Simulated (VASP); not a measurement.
Data:

```
CELL_PARAMETERS angstrom
      0.00000     8.53792     8.53792
      8.53792     0.00000     8.53792
      8.53792     8.53792     0.00000
ATOMIC_POSITIONS crystal
  Mg 0.00000 0.00000 0.00000
  Mg 0.00000 0.00000 0.33333
  Mg 0.00000 0.00000 0.66667
  Mg 0.00000 0.33333 0.00000
  Mg 0.00000 0.33333 0.33333
  Mg 0.00000 0.33333 0.66667
  Mg 0.00000 0.66667 0.00000
  Mg 0.00000 0.66667 0.33333
  Mg 0.00000 0.66667 0.66667
  Mg 0.33333 0.00000 0.00000
  Mg 0.33333 0.00000 0.33333
  Mg 0.33333 0.00000 0.66667
  Mg 0.33333 0.33333 0.00000
  Mg 0.33333 0.33333 0.33333
  Mg 0.33333 0.66667 0.00000
  Mg 0.33333 0.66667 0.33333
  Mg 0.33333 0.66667 0.66667
  Mg 0.66667 0.00000 0.00000
  Mg 0.66667 0.00000 0.33333
  Mg 0.66667 0.00000 0.66667
  Mg 0.66667 0.33333 0.00000
  Mg 0.66667 0.33333 0.33333
  Mg 0.66667 0.33333 0.66667
  Mg 0.66667 0.66667 0.00000
  Mg 0.66667 0.66667 0.33333
  Mg 0.66667 0.66667 0.66667
  S  0.25000 0.25000 0.25000
  S  0.25157 0.24731 0.58049
  S  0.24501 0.25208 0.91960
  S  0.25000 0.58333 0.25000
  S  0.25348 0.57951 0.58404
  S  0.25000 0.58333 0.91667
  S  0.25000 0.91667 0.25000
  S  0.25000 0.91667 0.58333
  S  0.25000 0.91667 0.91667
  S  0.58333 0.25000 0.25000
  S  0.58386 0.25241 0.57703
  S  0.58333 0.25000 0.91667
  S  0.58333 0.58333 0.25000
  S  0.58333 0.58333 0.58333
  S  0.33125 0.33212 0.66437
  S  0.58333 0.58333 0.91667
  S  0.58333 0.91667 0.25000
  S  0.58333 0.91667 0.58333
  S  0.58333 0.91667 0.91667
  S  0.91667 0.25000 0.25000
  S  0.91667 0.25000 0.58333
  S  0.91667 0.25000 0.91667
  S  0.91667 0.58333 0.25000
  S  0.91667 0.58333 0.58333
  S  0.91667 0.58333 0.91667
  S  0.91667 0.91667 0.25000
  S  0.91667 0.91667 0.58333
  S  0.91667 0.91667 0.91667
```

The numbers are results of PBE GGA, VASP's PBE PAW potentials (set 64) (plane waves; VASP), not measurements. Settings: PREC = Normal, LREAL = Auto, ISYM = 0, EDIFF = 1E-5, 400 eV cut-off, 1×1×1 Γ-centred mesh, Gaussian smearing of 0.050 eV, potentials Mg S.

The supercell is sampled at Γ alone, which is coarse: total energies, pressure and levels can be off, energies of defects by several tenths of an eV.

The ions are relaxed. What does this cell relax into?

```
CELL_PARAMETERS angstrom
      0.00000     8.53792     8.53792
      8.53792     0.00000     8.53792
      8.53792     8.53792     0.00000
ATOMIC_POSITIONS crystal
  Mg 0.99980 0.00114 0.00120
  Mg 0.00054 0.99858 0.33626
  Mg 0.99934 0.99759 0.67114
  Mg 0.00778 0.32684 0.00544
  Mg 0.00051 0.33119 0.33623
  Mg 0.99039 0.33780 0.67464
  Mg 0.99971 0.66471 0.00131
  Mg 0.99767 0.66835 0.33214
  Mg 0.99063 0.66253 0.67467
  Mg 0.33033 0.00600 0.00300
  Mg 0.33336 0.99909 0.33487
  Mg 0.33268 0.99984 0.67036
  Mg 0.33028 0.32731 0.00341
  Mg 0.33650 0.33957 0.32396
  Mg 0.33197 0.66963 0.99535
  Mg 0.33640 0.66638 0.32408
  Mg 0.33279 0.66283 0.67047
  Mg 0.66668 0.99937 0.00155
  Mg 0.66669 0.00073 0.33307
  Mg 0.66734 0.99437 0.67262
  Mg 0.66659 0.33358 0.00086
  Mg 0.66809 0.33312 0.33208
  Mg 0.66746 0.33172 0.67260
  Mg 0.66638 0.66567 0.00112
  Mg 0.66676 0.66606 0.33308
  Mg 0.66078 0.66916 0.66732
  S  0.24994 0.24828 0.25490
  S  0.24572 0.26034 0.57500
  S  0.24855 0.24660 0.92523
  S  0.24715 0.58735 0.24461
  S  0.24576 0.58449 0.57513
  S  0.24947 0.58052 0.91752
  S  0.25004 0.91340 0.25470
  S  0.24974 0.91471 0.58678
  S  0.24948 0.91918 0.91734
  S  0.58425 0.25004 0.24993
  S  0.60074 0.24312 0.57909
  S  0.58273 0.24904 0.92061
  S  0.58421 0.58211 0.25026
  S  0.58126 0.58180 0.58379
  S  0.35731 0.36325 0.58163
  S  0.58194 0.58416 0.91642
  S  0.58364 0.91545 0.25204
  S  0.58097 0.91952 0.58381
  S  0.58276 0.91447 0.92064
  S  0.91629 0.24740 0.25548
  S  0.91890 0.24747 0.58774
  S  0.91574 0.25066 0.92108
  S  0.91605 0.58144 0.25160
  S  0.91111 0.58565 0.58314
  S  0.91557 0.57933 0.92122
  S  0.91606 0.91750 0.25153
  S  0.91887 0.91149 0.58780
  S  0.91680 0.91485 0.92035
```

How much energy does the relaxation gain?

The energy (σ→0) changes by -35.1 meV/atom, in 31 ionic steps.

```
step  E(σ→0) (eV)  max force (eV/Å)  pressure (GPa)  volume (Å³)
----  -----------  ----------------  --------------  -----------
1       -222.4357             1.325            0.79      1244.76
2       -222.6873             2.342            0.76      1244.76
3       -222.9538             2.222            0.76      1244.76
4       -223.2376             1.274            0.82      1244.76
5       -223.3877             1.113            0.85      1244.76
6       -223.4754             0.984            0.92      1244.76
7       -223.5805             0.780            0.90      1244.76
8       -223.7350             0.687            0.89      1244.76
9       -223.7399             0.691            0.90      1244.76
10      -223.8505             0.739            0.90      1244.76
11      -223.9658             0.968            1.00      1244.76
12      -224.0635             0.631            0.96      1244.76
13      -224.0856             0.476            0.93      1244.76
14      -224.1734             0.304            0.86      1244.76
15      -224.2148             0.341            0.80      1244.76
16      -224.2772             0.216            0.73      1244.76
17      -224.2862             0.210            0.69      1244.76
18      -224.3086             0.112            0.67      1244.76
19      -224.3103             0.098            0.67      1244.76
20      -224.3179             0.042            0.66      1244.76
21      -224.3184             0.049            0.66      1244.76
22      -224.3178             0.074            0.65      1244.76
23      -224.3184             0.058            0.66      1244.76
24      -224.3222             0.072            0.65      1244.76
25      -224.3225             0.079            0.65      1244.76
```

The cell is a supercell with a defect, built from a database entry that may be metastable or hypothetical: S_Mg. The run is not spin-polarised, so no state with unpaired spins was tried.
